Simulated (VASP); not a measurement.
Level of theory: PBE GGA, VASP's PBE PAW potentials (set 64) (plane waves; VASP).

VASP input:

**INCAR**
```
ALGO  =  Normal
CSHIFT  =  0.1
EDIFF  =  1E-7
ENCUT  =  520
GGA  =  PE
ISMEAR  =  0
LASPH  =  .True.
LCHARG  =  .False.
LOPTICS  =  .True.
LREAL  =  .False.
LWAVE  =  .False.
NBANDS  =  24
NEDOS  =  1001
NELM  =  100
PREC  =  Accurate
SIGMA  =  0.01
SYSTEM  =  Be2C
```

KPOINTS:
```
Automatic mesh
0
Gamma
16 16 16
0 0 0
```

File POSCAR:
```
Be2C
1
    0.0000000000     2.1645254480     2.1645254480
    2.1645254480     0.0000000000     2.1645254480
    2.1645254480     2.1645254480     0.0000000000
Be C
2 1
Direct
  0.2500000000   0.2500000000   0.2500000000
  0.7500000000   0.7500000000   0.7500000000
  0.0000000000   0.0000000000   0.0000000000
```

POTCAR, in this order: Be C (PBE.64 set). Program: vasp_std.

Output of the run:

### OSZICAR
```
       N       E                     dE             d eps       ncg     rms          rms(c)
DAV:   1     0.747092311890E+01    0.74709E+01   -0.35268E+03  6960   0.307E+02
DAV:   2    -0.180558895931E+02   -0.25527E+02   -0.24464E+02  8752   0.831E+01
DAV:   3    -0.185603823195E+02   -0.50449E+00   -0.50241E+00  8888   0.871E+00
DAV:   4    -0.185612257870E+02   -0.84347E-03   -0.84344E-03  8008   0.437E-01
DAV:   5    -0.185612278607E+02   -0.20737E-05   -0.20737E-05  8984   0.212E-02    0.535E+00
DAV:   6    -0.175182365745E+02    0.10430E+01   -0.23035E+00  7696   0.382E+00    0.208E+00
DAV:   7    -0.174649812615E+02    0.53255E-01   -0.14230E-01  8800   0.125E+00    0.130E+00
DAV:   8    -0.174560191837E+02    0.89621E-02   -0.78181E-03  8192   0.524E-01    0.254E-01
DAV:   9    -0.174557848541E+02    0.23433E-03   -0.23847E-04  8648   0.621E-02    0.125E-01
DAV:  10    -0.174557923674E+02   -0.75133E-05   -0.44588E-05  7952   0.312E-02    0.329E-03
DAV:  11    -0.174557929846E+02   -0.61726E-06   -0.89549E-07  8832   0.367E-03    0.203E-03
DAV:  12    -0.174557931123E+02   -0.12769E-06   -0.14268E-07  7864   0.146E-03    0.125E-04
DAV:  13    -0.174557931297E+02   -0.17366E-07   -0.10164E-09  5944   0.152E-04
   1 F= -.17455793E+02 E0= -.17455793E+02  d E =-.589928E-44
 imaginary and real dielectric function
```

### OUTCAR
```
------------------------ aborting loop because EDIFF is reached ----------------------------------------
  FORCE on cell =-STRESS in cart. coord.  units (eV):
  Direction    XX          YY          ZZ          XY          YZ          ZX
  --------------------------------------------------------------------------------------
  Total        0.0385798      0.0385798      0.0385798     -0.0000000     -0.0000000      0.0000000
  in kB        3.0475621      3.0475621      3.0475621     -0.0000000     -0.0000000      0.0000000
  external PRESSURE =       3.0475621 kB  Pullay stress =       0.0000000 kB
  volume of cell :       20.28
      direct lattice vectors                 reciprocal lattice vectors
     0.000000000  2.164525448  2.164525448    -0.230997515  0.230997515  0.230997515
     2.164525448  0.000000000  2.164525448     0.230997515 -0.230997515  0.230997515
     2.164525448  2.164525448  0.000000000     0.230997515  0.230997515 -0.230997515
  FREE ENERGIE OF THE ION-ELECTRON SYSTEM (eV)
  ---------------------------------------------------
  free  energy   TOTEN  =       -17.4557931297 eV

  energy  without entropy=      -17.4557931297  energy(sigma->0) =      -17.45579313

 plasma frequency squared (from intraband transitions) (eV^2)
  --------------------------------------------------------------------------------------
       0.000       0.000       0.000
       0.000       0.000      -0.000
       0.000       0.000       0.000

 plasma frequency squared (from interband transitions, int dw w eps(2)(w)) (eV^2)
  --------------------------------------------------------------------------------------
     505.391       0.000       0.000       0.000       0.000       0.000
       0.000      -0.000     505.391       0.000      -0.000       0.000
       0.000      -0.000      -0.000      -0.000     505.391       0.000
```
(Selected blocks of OUTCAR.)

The compound is Be2C in the antifluorite structure. It was relaxed first.
